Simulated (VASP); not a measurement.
Energy against volume of LiF (rock salt). These are revTPSS meta-GGA, VASP's PBE PAW potentials (set 64) (plane waves; VASP) values and carry that method's errors.

| V (Å³/atom) | E (eV/atom) |
|---|---|
| 7.446 | -5.97820 |
| 7.684 | -5.98733 |
| 7.921 | -5.99250 |
| 8.159 | -5.99402 |
| 8.397 | -5.99229 |

Problem. Fit a third-order Birch-Murnaghan equation of state.

Solution. 
The volume per atom is 8.15 Å³/atom and the bulk modulus is 76.2 GPa. The lattice constant a comes out as 7.605 bohr. The fit's pressure derivative of the bulk modulus, 2.34, is too low to be trusted: five points, mostly on the compressed side of the minimum, fix it poorly, and small numerical noise in the energies shifts it strongly.

The compound is LiF in the rock salt structure. It was relaxed first.
